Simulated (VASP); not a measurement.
Given:

```
Au2Zr
1.0
   -1.76976     1.76976     4.36523
    1.76976    -1.76976     4.36523
    1.76976     1.76976    -4.36523
Zr Au
1 2
Direct
  0.00000   0.00000   0.00000
  0.66876   0.66876   0.00000
  0.33124   0.33124   0.00000
```

All values below come from PBEsol GGA, VASP's PBE PAW potentials (set 64) (plane waves; VASP). Settings: 400 eV cut-off, 14×14×14 Γ-centred mesh, tetrahedra with Blöchl corrections, potentials Zr_sv Au.

Unless said otherwise, spin-orbit coupling is left out, though it shifts the bands of the heavy elements here.

Question: Tabulate the total density of states (states/eV per cell) against energy (eV; zero at the valence-band maximum or, without a gap, the Fermi level).

Answer: 
```
E (eV) | DOS (states/eV)
    -9.98 |  0.00
    -9.67 |  0.00
    -9.25 |  0.11
    -8.94 | # 0.19
    -8.63 | # 0.27
    -8.21 | ## 0.40
    -7.90 | ## 0.58
    -7.58 | #### 0.97
    -7.27 | ########## 2.51
    -6.86 | ##################### 5.56
    -6.54 | ######################### 6.48
    -6.23 | ############################## 7.83
    -5.81 | ################### 4.85
    -5.50 | ########## 2.74
    -5.19 | ################### 5.06
    -4.77 | ######################## 6.22
    -4.46 | ################### 4.89
    -4.14 | ######################### 6.52
    -3.73 | ############# 3.33
    -3.41 | ########## 2.71
    -3.10 | ### 0.88
    -2.79 | ###### 1.64
    -2.37 | ##### 1.23
    -2.06 | ### 0.84
    -1.74 | ##### 1.31
    -1.33 | #### 1.01
    -1.01 | #### 1.17
    -0.70 | ##### 1.29
    -0.28 | ### 0.73
     0.03 | ##### 1.21
     0.34 | ####### 1.92
     0.76 | ############ 3.04
     1.07 | ############### 3.97
     1.39 | ########## 2.61
     1.70 | ########### 2.97
     2.12 | ####### 1.94
     2.43 | ########## 2.66
     2.74 | ######## 2.09
     3.16 | #### 1.05
     3.47 | ## 0.40
```
Within 2 eV below the Fermi level the largest weight inside VASP's projection spheres is Zr d, then Au p.

The structure comes from a computed database's ZrAu2 entry (I4/mmm); how it stands against other phases isn't given here. It was relaxed first.
